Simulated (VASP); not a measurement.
Data:

```
BaTiO3
1.0
    3.96610     0.00000     0.00000
    0.00000     3.96610     0.00000
    0.00000     0.00000     4.07731
Ba Ti O
1 1 3
Direct
  0.00000   0.00000   0.00389
  0.50000   0.50000   0.52057
  0.50000   0.50000   0.97100
  0.00000   0.50000   0.48427
  0.50000   0.00000   0.48427
```

Calculation: PBEsol GGA, VASP's PBE PAW potentials (set 64) (plane waves; VASP). Settings: 600 eV cut-off, 8×8×8 Γ-centred mesh, Gaussian smearing of 0.050 eV, potentials Ba_sv Ti_sv O.

Unless said otherwise, spin-orbit coupling is left out, though it shifts the bands of the heavy elements here.

Each row applies one change to this cell, which was relaxed at other settings and keeps the small stress of the first row; at a fixed cut-off the stress holds a Pulay part, so it need not integrate to ΔE exactly. Stress is in GPa, positive when the cell is compressed; gaps are those on the k-mesh, and 0.00 means metallic.

```csv
change,ΔE (meV/atom),σxx,σyy,σzz,"largest shear component, with its sign (GPa)",largest force (eV/Å),gap (eV)
none,0.0,-0.15,-0.15,-0.23,0.00,0.015,1.77
shear strain γ_xy = +0.5 % with the ions relaxed,0.1,-0.16,-0.16,-0.33,-0.63,0.004,1.76
shear strain γ_xy = -0.5 % with the ions relaxed,0.1,-0.16,-0.16,-0.33,0.63,0.003,1.76
shear strain γ_xy = +1.0 % with the ions relaxed,0.5,-0.15,-0.15,-0.33,-1.26,0.003,1.76
shear strain γ_xy = -1.0 % with the ions relaxed,0.5,-0.15,-0.15,-0.33,1.26,0.003,1.76
shear strain γ_xy = +1.5 % with the ions relaxed,1.1,-0.13,-0.13,-0.32,-1.88,0.003,1.76
shear strain γ_xy = -1.5 % with the ions relaxed,1.1,-0.13,-0.13,-0.32,1.88,0.003,1.76
shear strain γ_xy = +2.0 % with the ions relaxed,2.0,-0.11,-0.11,-0.31,-2.51,0.003,1.76
shear strain γ_xy = -2.0 % with the ions relaxed,2.0,-0.11,-0.11,-0.31,2.51,0.003,1.76
shear strain γ_xy = +2.5 % with the ions relaxed,3.1,-0.08,-0.08,-0.30,-3.14,0.003,1.75
shear strain γ_xy = -2.5 % with the ions relaxed,3.1,-0.08,-0.08,-0.30,3.14,0.003,1.75
shear strain γ_xy = +3.0 % with the ions relaxed,4.5,-0.05,-0.05,-0.28,-3.77,0.003,1.74
shear strain γ_xy = -3.0 % with the ions relaxed,4.5,-0.05,-0.05,-0.28,3.77,0.003,1.74
```

Failed runs are left out, and for metals the shear rows, which the mesh's noise covers.

The compound is BaTiO3 in the tetragonal perovskite structure.
